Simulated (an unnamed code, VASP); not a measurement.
# PtSe2 in two plane-wave programs, part 2 of 2

One calculation is typed for both programs; each brings its own data sets. How far apart do they land? The cell is generated by rule, not measured, and may not be a known phase. The cell is taken from a series of runs on this material, whose earlier steps may have relaxed, scaled, displaced or heated it; both programs get it as it stands.

VASP 6.6.1 and the unnamed code.

So far. Step 2 (unnamed code: single point, LDA, pair 1): The run ends at a pressure of -1.08 GPa, with forces up to 2.4 eV/Å. Step 3 (VASP: single point, LDA, pair 1): The run ends at a pressure of -0.82 GPa, with forces up to 2.4 eV/Å.

The structure was built from a prototype and need not be the compound's stable phase.

**5. The unnamed code: single point, LDA, pair 2**

Level of this step: the unnamed code beside VASP: Kohn-Sham DFT, plane waves, LDA (unnamed code).

With cell and atoms fixed, the geometry can't cause a difference; cores, projectors, grids and the points listed under the comparison can.

The cell is taken from a series of runs on this material, whose earlier steps may have relaxed, scaled, displaced or heated it; both programs get it as it stands.

File input.yaml:

```yaml
crystal:
  lattice:
    - [0.0, 0.0, -3.963005764]
    - [-5.6340289577, -5.6340289577, 0.0]
    - [-5.6340289577, 5.6340289577, 0.0]
  atoms:
    - { symbol: Pt, position: [0.0, 0.4665213569, 0.5] }
    - { symbol: Pt, position: [0.0, 1.0334786431, 1.0] }
    - { symbol: Pt, position: [0.5, 0.0159262519, 0.5] }
    - { symbol: Pt, position: [0.5, 0.4840737481, 0.0] }
    - { symbol: Se, position: [0.0, 0.1902214897, 0.5] }
    - { symbol: Se, position: [0.0, 0.6900356623, 0.0] }
    - { symbol: Se, position: [0.0, 0.8099643377, 0.5] }
    - { symbol: Se, position: [0.0, 0.3097785103, 0.0] }
    - { symbol: Se, position: [0.5, -0.0753038495, 0.190128576] }
    - { symbol: Se, position: [0.5, 0.5753038495, 0.690128576] }
    - { symbol: Se, position: [0.5, -0.0753038495, 0.809871424] }
    - { symbol: Se, position: [0.5, 0.5753038495, 0.309871424] }
kpoints:
  mp_grid: { grid: [10, 6, 6] }
hamiltonian:
  xc: lda
scf:
  occupations: { method: methfessel_paxton, width: 0.2 }
output:
  forces: true
  stress: true
  eigenvalues: true
```

Launch:

```bash
> dft run input.yaml --threads 8 --pin off --max-ram 14336MiB --backend cpu --events-out ev --progress --plain --runs-dir out
```

Numbers of over 12 decimals in the logs are rounded to 6 here.

The program printed:

```text
[...]
Crystal: 12 atoms, lattice volume = 251.590 Å³
Basis set: ecut = 420 eV, 4917 PW (Γ)
Bands: 120, of which v1, the nominal top of the filled ones, is band 100 counted from 1 (99 counted from 0)
Symmetry: 8 space group operations
[...]
k-points: 96 of 360
[...]
k-point 0: bands = [... 96 lower, 11.5870, 11.7723, 11.9277, 12.0910, 12.2475, 12.3154, 12.9881, 13.1973, ... 16 higher]
  k-point 1: bands = [... 96 lower, 11.8732, 11.9173, 11.9480, 12.0834, 12.2076, 12.3710, 12.5459, 13.1356, ... 16 higher]
  k-point 2: bands = [... 96 lower, 11.7076, 11.8398, 12.0543, 12.0657, 12.2669, 12.4073, 12.5209, 12.9504, ... 16 higher]
  k-point 95: bands = [... 96 lower, 10.8655, 10.8655, 11.2649, 11.2649, 12.0977, 12.0977, 12.6584, 12.6584, ... 16 higher]
[key lines of the parts left out:]
SCF converged after 8 iterations
Free energy (F): -92045.806452 eV
Fermi energy:    12.047658 eV
P = ⅓ Tr σ = -0.5578 GPa (-5.578 kbar)
```

Run time: 36 s. Hardware: 8 threads of Arm Neoverse N1, shared host; peak memory 2.6 GiB.

The run ends at a pressure of -0.56 GPa, with forces up to 4.1 eV/Å.

**6. VASP: single point, LDA, pair 2**

The same cell, functional (in two slightly different forms), mesh and smearing now go to VASP, with its own data sets.

File INCAR:

```
SYSTEM = PtSe2
PREC = Accurate
ENCUT = 500
EDIFF = 1E-06
NELM = 120
ISMEAR = 1
SIGMA = 0.2
LREAL = .FALSE.
ALGO = Normal
GGA = PW92
NBANDS = 56
LASPH = .TRUE.
LORBIT = 11
LWAVE = .FALSE.
LCHARG = .FALSE.
ISIF = 2
GGA_COMPAT = .FALSE.
KPAR = 2
```

File POSCAR:

```
PtSe2
1.0
    0.0000000000      0.0000000000     -3.9630057640
   -5.6340289577     -5.6340289577      0.0000000000
   -5.6340289577      5.6340289577      0.0000000000
Pt Se
4 8
Direct
    0.0000000000      0.4665213569      0.5000000000
    0.0000000000      0.0334786431      0.0000000000
    0.5000000000      0.0159262519      0.5000000000
    0.5000000000      0.4840737481      0.0000000000
    0.0000000000      0.1902214897      0.5000000000
    0.0000000000      0.6900356623      0.0000000000
    0.0000000000      0.8099643377      0.5000000000
    0.0000000000      0.3097785103      0.0000000000
    0.5000000000      0.9246961505      0.1901285760
    0.5000000000      0.5753038495      0.6901285760
    0.5000000000      0.9246961505      0.8098714240
    0.5000000000      0.5753038495      0.3098714240
```

File KPOINTS:

```
Automatic mesh
0
Gamma
10 6 6
0 0 0
```

The projector-augmented-wave data sets are Pt and Se (LDA family, release 64).

Launch:

```bash
> mpirun -np 2 vasp_std
```

The program printed:

```text
[banner, memory and clock lines left out]
running    2 mpi-ranks, on    1 nodes
[...]
[... a notice as in an earlier step ...]

 LDA part: xc-table for (Slater(with rela. corr.)+PW92), standard interpolation
 POSCAR, INCAR and KPOINTS ok, starting setup
[...]
entering main loop
       N       E                     dE             d eps       ncg     rms          rms(c)
DAV:   1     0.500782222231E+03    0.50078E+03   -0.38956E+04 10752   0.136E+03
DAV:   2    -0.271484563365E+02   -0.52793E+03   -0.50826E+03 12536   0.260E+02
DAV:   3    -0.650367232235E+02   -0.37888E+02   -0.36429E+02 12776   0.659E+01
DAV:   4    -0.658875350503E+02   -0.85081E+00   -0.84630E+00 12448   0.106E+01
[...]
DAV:  13    -0.630703218580E+02    0.12349E-04   -0.97986E-05 12608   0.630E-02    0.221E-02
DAV:  14    -0.630703220555E+02   -0.19746E-06   -0.14123E-05 12120   0.189E-02    0.686E-03
DAV:  15    -0.630703216630E+02    0.39250E-06   -0.14930E-06  7208   0.476E-03
   1 F= -.63070322E+02 E0= -.63071169E+02  d E =0.254210E-02
```

OUTCAR, selected parts (step 6):

```text
  Total        2.7244573      2.7244573     -6.8627494      8.7176045      0.0000000      0.0000000
  in kB       17.3499306     17.3499306    -43.7034653     55.5155818      0.0000000      0.0000000
  external PRESSURE =      -3.0012014 kB  Pullay stress =       0.0000000 kB

 POSITION                                       TOTAL-FORCE (eV/Angst)
 -----------------------------------------------------------------------------------
     -5.44541      0.18862      0.00000        -2.930101     -2.930101      0.000000
     -0.18862     -0.18862      0.00000         2.930101      2.930101      0.000000
     -2.90674      2.72729     -1.98150         0.641688      0.641688      0.000000
     -2.72729     -2.72729     -1.98150        -0.641688     -0.641688      0.000000
     -3.88873      1.74530      0.00000         1.084667      1.084667      0.000000
     -3.88768     -3.88768      0.00000         0.196502      0.196502      0.000000
     -7.38038     -1.74635      0.00000        -0.196502     -0.196502      0.000000
     -1.74530     -1.74530      0.00000        -1.084667     -1.084667      0.000000
     -6.28095     -4.13857     -1.98150        -0.909588     -1.344565      0.000000
     -7.12948      0.64693     -1.98150         1.344565      0.909588      0.000000
     -9.77260     -0.64693     -1.98150        -1.344565     -0.909588      0.000000
     -4.98710     -1.49545     -1.98150         0.909588      1.344565      0.000000
 -----------------------------------------------------------------------------------
    total drift:                                0.000000     -0.000000     -0.000000

  FREE ENERGIE OF THE ION-ELECTRON SYSTEM (eV)
  ---------------------------------------------------
  free  energy   TOTEN  =       -63.0703216630 eV

  energy  without entropy=      -63.0728637668  energy(sigma->0) =      -63.07116903

[... 2 parts as in an earlier step ...]

[... 1 further part left out ...]
[key lines of the parts left out:]
E-fermi :   5.7870
```

The run ends at a pressure of -0.30 GPa, with forces up to 4.1 eV/Å.

**7. Side by side**

What differs besides the data sets and the points named for the pairs above, as far as they apply: the data sets hold 200 valence electrons in the unnamed code (on its default PAW (the set named soft_2) files) and 88 in VASP. Total energies have different zeros and are not compared.

Both answers:

```csv
quantity,unnamed code,VASP,difference
pressure (GPa),-0.56,-0.30,-0.26
```

Forces on 7 of the 12 atoms, those with the largest forces and the largest differences (eV/Å; atoms numbered as in POSCAR):

```csv
atom,"unnamed code x, y, z","VASP x, y, z"
Pt1,"-2.905, -2.905, 0.000","-2.930, -2.930, 0.000"
Pt2,"2.905, 2.905, 0.000","2.930, 2.930, 0.000"
Se8,"-1.064, -1.064, 0.000","-1.085, -1.085, 0.000"
Se9,"-0.923, -1.355, 0.000","-0.910, -1.345, 0.000"
Se10,"1.355, 0.923, 0.000","1.345, 0.910, 0.000"
Se11,"-1.355, -0.923, 0.000","-1.345, -0.910, 0.000"
Se12,"0.923, 1.355, 0.000","0.910, 1.345, 0.000"
```

The forces differ by 13 meV/Å r.m.s., which is 1.1 % of the r.m.s. force of 1.195 eV/Å (both taken over all components).

**8. Outcome**

```json
{
 "r.m.s. force difference (single point, LDA, pair 1)": "1.3 % of the r.m.s. force",
 "r.m.s. force difference (single point, LDA, pair 2)": "1.1 % of the r.m.s. force"
}
```

In words: The r.m.s. force difference is 1.3 % of the r.m.s. force (single point, LDA, pair 1), within the 3 % picked in this series as the mark of a large difference. The data sets hold unlike numbers of valence electrons (200 in the unnamed code and 88 in VASP), so part of the differences may come from the potentials. How closely two codes agree says nothing of how well the functional describes the real material.

[Lines on the potential files, build, host, timing and source positions are cut from VASP's logs without a mark.]

[Logs are printed without paths, hosts, clocks, repeated set-up lines and the standing remarks that a program may print on its own settings, such as how far it seeks lower states.]

[Hosts, paths, dates, database ids (printed as entryN), source tags and the programs' standing remarks are cut or masked in the printed files.]

[VASP runs that did not converge can be left out without a line of their own.]
